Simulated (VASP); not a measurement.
OSZICAR of a VASP run on Sr (fcc):

### OSZICAR
```
...
RMM:  14    -0.317617604972E+02   -0.22923E-04    0.25579E-04  2661   0.700E-04
RMM:  15    -0.317617450825E+02    0.15415E-04   -0.10013E-03  2585   0.528E-04
RMM:  16    -0.317617537586E+02   -0.86761E-05    0.12840E-04  2504   0.405E-04
RMM:  17    -0.317617475417E+02    0.62169E-05   -0.41347E-04  2415   0.345E-04
RMM:  18    -0.317617511243E+02   -0.35827E-05    0.41535E-05  2325   0.305E-04
RMM:  19    -0.317617484567E+02    0.26676E-05   -0.17872E-04  2250   0.284E-04
RMM:  20    -0.317617500508E+02   -0.15941E-05    0.24763E-06  2151   0.272E-04
RMM:  21    -0.317617488306E+02    0.12202E-05   -0.84168E-05  2110   0.264E-04
RMM:  22    -0.317617494993E+02   -0.66861E-06   -0.12403E-05  2006   0.260E-04
 Linear response to external field, progress :
  Direction:   1
       N       E                     dE             d eps       ncg     rms          rms(c)
RMM:   1    -0.595817386635E+01   -0.59582E+01   -0.41881E+01  9947   0.520E+00
RMM:   2    -0.317804526793E+02   -0.25822E+02    0.22450E+00  9510   0.158E+00    0.946E+00
RMM:   3    -0.321315407133E+02   -0.35109E+00   -0.87418E-03  8009   0.210E+00    0.567E+00
RMM:   4    -0.324774620253E+02   -0.34592E+00   -0.72201E-02  7986   0.211E+00    0.391E-01
RMM:   5    -0.325381159531E+02   -0.60654E-01   -0.81790E-03  8697   0.761E-01    0.216E-01
RMM:   6    -0.325495694293E+02   -0.11453E-01    0.18210E-02 10676   0.249E-01    0.573E-02
RMM:   7    -0.325623045371E+02   -0.12735E-01   -0.84555E-02  9642   0.948E-02    0.182E-02
RMM:   8    -0.325634320476E+02   -0.11275E-02   -0.10466E-02 10882   0.411E-02    0.109E-02
RMM:   9    -0.325633004395E+02    0.13161E-03   -0.23136E-02 10393   0.180E-02    0.423E-03
RMM:  10    -0.325633747588E+02   -0.74319E-04   -0.23500E-03 10085   0.910E-03    0.236E-03
RMM:  11    -0.325632653344E+02    0.10942E-03   -0.61931E-03 10833   0.548E-03    0.117E-03
RMM:  12    -0.325632863663E+02   -0.21032E-04   -0.84828E-04 11120   0.287E-03    0.726E-04
RMM:  13    -0.325632592772E+02    0.27089E-04   -0.17789E-03 11113   0.165E-03    0.287E-04
RMM:  14    -0.325632645136E+02   -0.52364E-05   -0.28999E-04 10484   0.105E-03    0.714E-05
RMM:  15    -0.325632569308E+02    0.75828E-05   -0.57867E-04  9282   0.737E-04    0.941E-05
RMM:  16    -0.325632558275E+02    0.11033E-05   -0.45538E-05  7796   0.585E-04    0.265E-05
RMM:  17    -0.325632546059E+02    0.12216E-05   -0.19396E-04  7412   0.494E-04    0.528E-05
RMM:  18    -0.325632530941E+02    0.15118E-05    0.41872E-05  6578   0.450E-04    0.237E-05
RMM:  19    -0.325632536676E+02   -0.57352E-06   -0.58622E-05  6206   0.413E-04    0.242E-05
RMM:  20    -0.325632523185E+02    0.13491E-05    0.64139E-05  6013   0.407E-04    0.294E-05
RMM:  21    -0.325632531811E+02   -0.86256E-06   -0.17305E-05  5776   0.392E-04    0.975E-06
 Linear response to external field, progress :
  Direction:   2
       N       E                     dE             d eps       ncg     rms          rms(c)
RMM:   1    -0.595807252083E+01   -0.59581E+01   -0.41880E+01  9961   0.520E+00
RMM:   2    -0.317799225797E+02   -0.25822E+02    0.22471E+00  9521   0.158E+00    0.954E+00
RMM:   3    -0.321311268786E+02   -0.35120E+00   -0.98959E-03  8011   0.210E+00    0.571E+00
RMM:   4    -0.324752338672E+02   -0.34411E+00   -0.71858E-02  7988   0.211E+00    0.391E-01
RMM:   5    -0.325371480315E+02   -0.61914E-01   -0.10750E-02  8697   0.759E-01    0.214E-01
RMM:   6    -0.325463523863E+02   -0.92044E-02    0.16558E-02 10663   0.248E-01    0.560E-02
RMM:   7    -0.325599353577E+02   -0.13583E-01   -0.27641E-02  9576   0.946E-02    0.181E-02
RMM:   8    -0.325608343129E+02   -0.89896E-03    0.53361E-03 10799   0.414E-02    0.108E-02
RMM:   9    -0.325608725041E+02   -0.38191E-04   -0.84400E-03 10388   0.179E-02    0.415E-03
RMM:  10    -0.325608984116E+02   -0.25907E-04    0.18802E-03 10165   0.869E-03    0.172E-03
RMM:  11    -0.325608365104E+02    0.61901E-04   -0.25063E-03 11028   0.484E-03    0.663E-04
RMM:  12    -0.325608549886E+02   -0.18478E-04    0.65876E-04 11119   0.257E-03    0.675E-04
RMM:  13    -0.325608337175E+02    0.21271E-04   -0.81672E-04 10281   0.159E-03    0.124E-04
RMM:  14    -0.325608405087E+02   -0.67912E-05    0.21042E-04 10171   0.100E-03    0.143E-04
RMM:  15    -0.325608336434E+02    0.68653E-05   -0.25092E-04  8432   0.722E-04    0.114E-04
RMM:  16    -0.325608350509E+02   -0.14074E-05    0.57960E-05  7882   0.581E-04    0.580E-05
RMM:  17    -0.325608327085E+02    0.23424E-05   -0.56238E-05  7161   0.491E-04    0.465E-05
RMM:  18    -0.325608332962E+02   -0.58764E-06    0.54039E-06  6750   0.447E-04    0.338E-05
RMM:  19    -0.325608322051E+02    0.10911E-05    0.31614E-05  6462   0.417E-04    0.221E-05
RMM:  20    -0.325608321965E+02    0.85689E-08    0.37052E-06  6200   0.406E-04    0.162E-05
RMM:  21    -0.325608321552E+02    0.41255E-07    0.80456E-06  5735   0.392E-04    0.236E-05
RMM:  22    -0.325608319500E+02    0.20527E-06    0.16040E-05  5567   0.392E-04    0.184E-05
RMM:  23    -0.325608319186E+02    0.31341E-07    0.26239E-06  5277   0.385E-04    0.230E-05
RMM:  24    -0.325608318811E+02    0.37526E-07    0.18963E-05  5070   0.388E-04    0.202E-05
 Linear response to external field, progress :
  Direction:   3
       N       E                     dE             d eps       ncg     rms          rms(c)
RMM:   1    -0.595804616967E+01   -0.59580E+01   -0.41880E+01  9954   0.520E+00
RMM:   2    -0.317798707213E+02   -0.25822E+02    0.22470E+00  9523   0.158E+00    0.954E+00
RMM:   3    -0.321310854486E+02   -0.35121E+00   -0.99605E-03  8014   0.210E+00    0.571E+00
RMM:   4    -0.324751697069E+02   -0.34408E+00   -0.71491E-02  7991   0.211E+00    0.391E-01
RMM:   5    -0.325368914123E+02   -0.61722E-01   -0.11625E-02  8693   0.759E-01    0.214E-01
RMM:   6    -0.325469073994E+02   -0.10016E-01   -0.70777E-02 10651   0.248E-01    0.561E-02
RMM:   7    -0.325599238189E+02   -0.13016E-01   -0.24179E-02  9581   0.946E-02    0.183E-02
RMM:   8    -0.325609745411E+02   -0.10507E-02   -0.19948E-02 10815   0.412E-02    0.108E-02
RMM:   9    -0.325608789751E+02    0.95566E-04   -0.45807E-03 10366   0.178E-02    0.419E-03
RMM:  10    -0.325609094242E+02   -0.30449E-04   -0.52258E-03 10157   0.874E-03    0.182E-03
RMM:  11    -0.325608168147E+02    0.92610E-04   -0.13727E-03 11025   0.487E-03    0.612E-04
RMM:  12    -0.325608406173E+02   -0.23803E-04   -0.15568E-03 11053   0.262E-03    0.567E-04
RMM:  13    -0.325608068192E+02    0.33798E-04   -0.48158E-04 10519   0.162E-03    0.177E-04
RMM:  14    -0.325608172420E+02   -0.10423E-04   -0.33804E-04 10430   0.104E-03    0.256E-04
RMM:  15    -0.325608070959E+02    0.10146E-04   -0.13679E-04  9239   0.751E-04    0.105E-04
RMM:  16    -0.325608080199E+02   -0.92404E-06    0.46524E-05  7833   0.584E-04    0.913E-05
RMM:  17    -0.325608057669E+02    0.22530E-05   -0.15129E-05  6853   0.494E-04    0.958E-05
RMM:  18    -0.325608038694E+02    0.18975E-05    0.11099E-04  7581   0.461E-04    0.312E-05
RMM:  19    -0.325608041308E+02   -0.26137E-06    0.40407E-05  6314   0.422E-04    0.111E-05
RMM:  20    -0.325608032249E+02    0.90589E-06    0.11917E-04  5912   0.404E-04    0.290E-05
RMM:  21    -0.325608039100E+02   -0.68509E-06    0.73372E-05  5715   0.397E-04    0.132E-05
RMM:  22    -0.325608026556E+02    0.12544E-05    0.11160E-04  5533   0.391E-04    0.228E-05
RMM:  23    -0.325608036404E+02   -0.98476E-06    0.94533E-05  5223   0.389E-04    0.110E-05
RMM:  24    -0.325608027007E+02    0.93963E-06    0.96370E-05  5071   0.386E-04    0.207E-05
RMM:  25    -0.325608035137E+02   -0.81299E-06    0.10947E-04  4912   0.387E-04    0.926E-06
 Linear response DOF=           1
 Linear response progress:
  Degree of freedom:   1/  1
       N       E                     dE             d eps       ncg     rms          rms(c)
RMM:   1    -0.294331506005E+00   -0.29433E+00    0.92276E-01  6796   0.592E+00
RMM:   2    -0.288300809704E+00    0.60307E-02   -0.37337E-02  7966   0.121E+00    0.951E-02
RMM:   3    -0.289786477011E+00   -0.14857E-02   -0.36796E-03  9724   0.376E-01    0.626E-02
RMM:   4    -0.289926188801E+00   -0.13971E-03   -0.42524E-04 10096   0.124E-01    0.386E-02
RMM:   5    -0.290009104486E+00   -0.82916E-04   -0.65795E-05  9413   0.613E-02    0.766E-03
RMM:   6    -0.290052506649E+00   -0.43402E-04   -0.19329E-05 10007   0.254E-02    0.563E-03
RMM:   7    -0.290077573498E+00   -0.25067E-04   -0.11305E-05 10508   0.103E-02    0.185E-03
RMM:   8    -0.290065511903E+00    0.12062E-04   -0.34813E-05 10543   0.448E-03    0.654E-04
RMM:   9    -0.290062558225E+00    0.29537E-05   -0.28643E-05 11286   0.195E-03    0.615E-04
RMM:  10    -0.290061338066E+00    0.12202E-05   -0.19913E-05 10691   0.993E-04    0.120E-04
RMM:  11    -0.290060599193E+00    0.73887E-06   -0.83880E-06 11396   0.609E-04    0.358E-05
RMM:  12    -0.290060554705E+00    0.44489E-07   -0.33925E-06 11080   0.413E-04    0.199E-05
RMM:  13    -0.290060593241E+00   -0.38536E-07   -0.17153E-06 11406   0.320E-04    0.645E-06
RMM:  14    -0.290060626847E+00   -0.33605E-07   -0.78648E-07 10898   0.276E-04    0.429E-06
RMM:  15    -0.290060650734E+00   -0.23888E-07   -0.20551E-07 10676   0.252E-04    0.256E-06
RMM:  16    -0.290060649942E+00    0.79286E-09   -0.10322E-07  9939   0.238E-04    0.211E-06
RMM:  17    -0.290060650563E+00   -0.62192E-09    0.98204E-08  9181   0.230E-04    0.305E-06
 Linear response finished
```

Q: Which electronic solver shows in the log?

A: It is RMM-DIIS. These are steps of the linear-response part, which shows RMM although the INCAR had ALGO = Normal, so they don't tell the solver of the ground state.

Q: Did the iterations converge, and can the response to the field be trusted?

A: Only in part. All loops stopped well before NELM, but only the one for the ionic displacement ended with an energy change below EDIFF; those for the field ended above it. The response to the field can't be trusted in any case: fcc Sr is a metal, whose static dielectric constant isn't finite, and what the run gives for it hangs on the k-mesh (14×14×14 here). The energies in these lines are those of the linear response, not the crystal's total energy. The settings were EDIFF = 1E-8, NELM = 100 (PBEsol GGA, plane waves, VASP's PBE PAW potentials (set 64)).

The compound is Sr in the fcc structure. It was relaxed first, which changed the volume by -8 %.
